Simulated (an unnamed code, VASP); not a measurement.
## In2Sb2H3 (InSb wire along [110], 16 atoms a period, H-terminated) in two plane-wave programs

One calculation is typed for both programs; each brings its own data sets. How far apart do they land? The cell is taken from a series of runs on this material, whose earlier steps may have relaxed, scaled, displaced or heated it; both programs get it as it stands.

Program: the unnamed code. Level of theory: plane waves, with VASP 6.6.1 beside it; PBE. Results are calculated unless marked as measured.

## (1) Set-up

The cell holds 28 atoms: 8 Sb, 12 H and 8 In. Cell: a = 20.441 Å, b = 19.083 Å, c = 4.740 Å, α = 90.0°, β = 90.0°, γ = 90.0°. Vacuum lies along a and b. The structure's axis is c.

## (2) the unnamed code: single point, PBE

The unnamed code runs on its PAW soft_1 files.

A single point takes one fixed geometry, so differences don't come from the geometry; what else differs is listed under the comparison.

input.yaml

```yaml
crystal:
  lattice:
    - [20.441, 0.0, 0.0]
    - [0.0, 19.083, 0.0]
    - [0.0, 0.0, 4.7398616417]
  atoms:
    - { symbol: Sb, position: [0.37818692, 0.625184709, 0.0] }
    - { symbol: H, position: [0.410408075, 0.172434235, 0.0] }
    - { symbol: In, position: [0.455659707, 0.750222173, 0.0] }
    - { symbol: In, position: [0.456257937, 0.5, 0.0] }
    - { symbol: Sb, position: [0.699979853, 0.609437181, 0.0] }
    - { symbol: H, position: [0.739156258, 0.689179968, 0.0] }
    - { symbol: In, position: [0.80119215, 0.5, 0.0] }
    - { symbol: H, position: [0.17744908, 0.5, 0.233801271] }
    - { symbol: H, position: [0.835729981, 0.5, 0.334174722] }
    - { symbol: Sb, position: [0.234215331, 0.5, 0.5] }
    - { symbol: H, position: [0.242468096, 0.296350389, 0.5] }
    - { symbol: H, position: [0.242468096, 0.703649611, 0.5] }
    - { symbol: In, position: [0.299215969, 0.364401439, 0.5] }
    - { symbol: In, position: [0.299215969, 0.635598561, 0.5] }
    - { symbol: Sb, position: [0.534674793, 0.262730271, 0.5] }
    - { symbol: Sb, position: [0.534674793, 0.737269729, 0.5] }
    - { symbol: Sb, position: [0.536464293, 0.5, 0.5] }
    - { symbol: H, position: [0.58525823, 0.190918073, 0.5] }
    - { symbol: H, position: [0.58525823, 0.809081927, 0.5] }
    - { symbol: In, position: [0.620814136, 0.380195401, 0.5] }
    - { symbol: In, position: [0.620814136, 0.619804599, 0.5] }
    - { symbol: H, position: [0.835729981, 0.5, 0.665825278] }
    - { symbol: H, position: [0.17744908, 0.5, 0.766198729] }
    - { symbol: Sb, position: [0.37818692, 0.374815291, 0.0] }
    - { symbol: H, position: [0.410408075, 0.827565765, 0.0] }
    - { symbol: In, position: [0.455659707, 0.249777827, 0.0] }
    - { symbol: Sb, position: [0.699979853, 0.390562819, 0.0] }
    - { symbol: H, position: [0.739156258, 0.310820032, 0.0] }
kpoints:
  mp_grid: { grid: [1, 1, 17] }
  band_path: { path: ["Γ", Z], npoints: 90 }
scf:
  occupations: { method: fermi_dirac, width: 0.05 }
hamiltonian:
  xc: pbe
  pseudopotentials: { kind: paw, paw: { folder: soft_1 } }
output:
  dos: { e_range: [-5, 4] }
  write_potential: true
  write_density: true
  volumetric_format: npy
```

Launch:

```bash
> dft run input.yaml --threads 4 --pin off --max-ram 16384MiB --backend cpu --events-out ev --progress --plain --runs-dir out
```

Numbers of over 12 decimals in the logs are rounded to 6 here.

The program printed:

```text
Engine: dft, aarch64-unknown-linux-gnu
Pseudopotentials: kind: paw
Pseudopotential: Sb, paw, valence charge 15, recommended cutoff 420 eV (normal), soft_1/Sb.paw
Pseudopotential: H, paw, valence charge 1, recommended cutoff 420 eV (normal), soft_1/H.paw
Pseudopotential: In, paw, valence charge 13, recommended cutoff 420 eV (normal), soft_1/In.paw
Functional definition: PBE
  parameter kappa = 0.804
  parameter beta = 0.066725
  exchange = pbe_x(kappa = kappa, mu = beta*pi^2/3)
  correlation = pbe_c(beta = beta)
Crystal: 28 atoms, lattice volume = 1848.904 Å³
Basis set: ecut = 420 eV, 36033 PW (Γ)
Bands: 146, of which v1, the nominal top of the filled ones, is band 118 counted from 1 (117 counted from 0)
Symmetry: 4 space group operations
Space group: Pmm2 (ITA 25), of the structure as read, at distance tolerance 1.2e-4 Å
k-points: 9 of 17
Non-local potential: Sb, projectors of the file, l = 0: 2, l = 1: 2, l = 2: 2, l = 3: 1
Non-local potential: H, projectors of the file, l = 0: 2, l = 1: 1
Non-local potential: In, projectors of the file, l = 0: 2, l = 1: 2, l = 2: 2, l = 3: 1
PAW form: soft (Blöchl's): semilocal exchange-correlation on the pseudo side does not see the compensation charge
PAW one-centre angular grid: Sb, 590 points (default); XC on 64 Gauss nodes
PAW one-centre angular grid: H, 110 points (default); XC on 64 Gauss nodes
PAW one-centre angular grid: In, 590 points (default); XC on 64 Gauss nodes
Initial density: superposition of atomic densities (neutral atoms: chi_scale 0, normalization atom)
Initial wavefunctions: pseudopotential atomic-orbital guess
Functional: x = pbe(κ = 0.804, μ = 0.219515), c = pbe(β = 0.066725)
SCF iter   1: F=—  HF=-96850.057833 eV  |F-HF|=—  |Δ(HF+E_count)|=         —  Δρ=2.55e-2  dr2=1.37e1  ethr=3.10e-3  ⟨swp⟩=6.9  Hψ=5703  notcnv=0  defer=46
preconditioner: auto → Resta (q_TF=auto, 1.936 Å⁻¹)  ε∞=1.7  [insulator: Δε(μ)=1.129 eV  Ē_g=12.581 eV  σ=0.050 eV  W_gap=1.00  n_scr=244 (ndim 8)  ℏωp=10.8 eV  f_vac=0.579  D(μ)=0.00/eV (n_scr^D=0)  ε∞_Penn≈1.7  vacuum switching on, ρ_ref=1.1e-2 e/Å³]
SCF iter   2: F=—  HF=-96846.681084 eV  |F-HF|=—  |Δ(HF+E_count)|=    3.38e0  Δρ=9.54e-3  dr2=2.64e0  ethr=3.10e-3  ⟨swp⟩=3.0  Hψ=2228  notcnv=0  defer=178
SCF iter   3: F=—  HF=-96846.375127 eV  |F-HF|=—  |Δ(HF+E_count)|=   3.06e-1  Δρ=4.67e-3  dr2=1.34e0  ethr=1.12e-3  ⟨swp⟩=3.1  Hψ=1845  notcnv=0  defer=175
SCF iter   4: F=—  HF=-96846.180583 eV  |F-HF|=—  |Δ(HF+E_count)|=   1.95e-1  Δρ=1.46e-3  dr2=1.10e-1  ethr=5.68e-4  ⟨swp⟩=4.1  Hψ=1542  notcnv=0  defer=175
SCF iter   5: F=—  HF=-96846.172984 eV  |F-HF|=—  |Δ(HF+E_count)|=   7.60e-3  Δρ=5.26e-4  dr2=7.42e-3  ethr=4.65e-5  ⟨swp⟩=3.3  Hψ=1901  notcnv=0  defer=174
SCF iter   6: F=—  HF=-96846.174536 eV  |F-HF|=—  |Δ(HF+E_count)|=   1.55e-3  Δρ=2.26e-4  dr2=2.33e-3  ethr=3.15e-6  ⟨swp⟩=2.0  Hψ=1985  notcnv=0  defer=174
SCF iter   7: F=—  HF=-96846.174755 eV  |F-HF|=—  |Δ(HF+E_count)|=   2.19e-4  Δρ=9.22e-5  dr2=2.33e-4  ethr=9.88e-7  ⟨swp⟩=2.0  Hψ=1361  notcnv=0  defer=174
SCF iter   8: F=—  HF=-96846.174897 eV  |F-HF|=—  |Δ(HF+E_count)|=   1.42e-4  Δρ=2.84e-5  dr2=2.31e-5  ethr=9.89e-8  ⟨swp⟩=2.0  Hψ=1472  notcnv=0  defer=174
SCF iter   9: F=—  HF=-96846.174935 eV  |F-HF|=—  |Δ(HF+E_count)|=   3.81e-5  Δρ=1.02e-5  dr2=2.98e-6  ethr=9.80e-9  ⟨swp⟩=2.0  Hψ=1656  notcnv=0  defer=175
SCF iter  10: F=—  HF=-96846.174939 eV  |F-HF|=—  |Δ(HF+E_count)|=   3.11e-6  Δρ=4.00e-6  dr2=1.45e-6  ethr=1.26e-9  ⟨swp⟩=2.0  Hψ=1477  notcnv=0  defer=175
SCF iter  11: F=—  HF=-96846.174939 eV  |F-HF|=—  |Δ(HF+E_count)|=   1.22e-7  Δρ=2.23e-6  dr2=2.92e-7  ethr=6.16e-10  ⟨swp⟩=2.0  Hψ=1381  notcnv=0  defer=175
SCF iter  12: F=-96846.174939 eV  HF=-96846.174939 eV  |F-HF|=2.01e-8  |Δ(HF+E_count)|=   5.99e-8  Δρ=9.67e-7  dr2=1.88e-8  ethr=4.24e-11  ⟨swp⟩=15.6  Hψ=6198  notcnv=0
SCF 1 converged in 12 iterations: F = -96846.174939 eV  dr2 = 1.88e-8
  greatest PAW one-centre occupation: 0.995 electrons in one spin orbital (limit 2), on the Sb atom at site 9 (counted from 0), in its partial waves of l = 2
NSCF: frozen V_eff on 91 k-points
WARN: The output density's exchange-correlation potential varies sharply where the density is thin. Do not read a vacuum level from v_tot or v_xc, or from such a field of the output density. On a cell that repeats whose density bears no net charge and no dipole along the vacuum's axis use v_es (v_loc + v_h of the components); under efield.dipole_correction with no amplitude use v_es + v_field, which holds any externa [...]
SCF converged after 12 iterations
Free energy (F): -96846.174939 eV
Harris-Foulkes:  -96846.174939 eV  (|F-HF|=2.01e-8)
Internal energy: -96846.174937 eV  (E = F + TS)
E sigma→0 (E₀):  -96846.174938 eV
Entropy (-TS):   -0.000002 eV (-0.000 meV/atom)
Fermi energy:    -0.728466 eV
--- Per-component energies (eV) ---
  E_band       = -3994.259313
  E_kinetic    = 3198.760602
  E_local      = -109917.135916  (includes V_loc(G=0)·N_el)
  E_nonlocal   = 5749.857925
  E_hartree    = 51824.681716
  E_xc         = -2022.852770
  E_vxc        = -1555.434757  (∫ρ·V_xc dr)
  E_paw        = -70051.731256  (= ΣΔE_a)
  E_vpaw       = -5119.659821  (= ΣTr[D̂ρ^β])
  E_aug_tail   = -0.008110  (compensation charges beyond the density's cutoff)
  E_ewald      = 24372.252872
  E_smearing   = -0.000002  (= −TS)
  E_closure    = 0.000000  (closes the sum)
  Σ components = -96846.174939   (vs F -96846.174939, Δ=0.00e0)
--- Band table (eV; the first three rows and the last of 9) ---
  k-point 0: bands = [... 114 lower, -1.9046, -1.7535, -1.6082, -1.2971, -0.1601, 0.0134, 0.1278, 0.4039, ... 24 higher]
  k-point 1: bands = [... 114 lower, -1.8984, -1.7554, -1.7260, -1.4666, 0.0497, 0.1725, 0.2781, 0.5561, ... 24 higher]
  k-point 2: bands = [... 114 lower, -1.9427, -1.9219, -1.8809, -1.6216, 0.4065, 0.5239, 0.6170, 0.8491, ... 24 higher]
  k-point 8: bands = [... 114 lower, -2.5493, -2.3738, -2.2860, -2.1891, 0.5793, 0.6482, 0.9728, 1.0355, ... 24 higher]
```

It took 9.1 min on 4 threads of Arm Neoverse V2, shared host; peak memory 14 GiB.

The column dr2 measures how far the density is from self-consistency, as an energy; F and HF (Harris–Foulkes) agree once it is small.

(Part 1 of 2 ends here.)

[Lines on the potential files, build, host, timing and source positions are cut from VASP's logs without a mark.]

[Logs are printed without paths, hosts, clocks, repeated set-up lines and the standing remarks that a program may print on its own settings, such as how far it seeks lower states.]

[Hosts, paths, dates, database ids (printed as entryN), source tags and the programs' standing remarks are cut or masked in the printed files.]

[VASP runs that did not converge can be left out without a line of their own.]
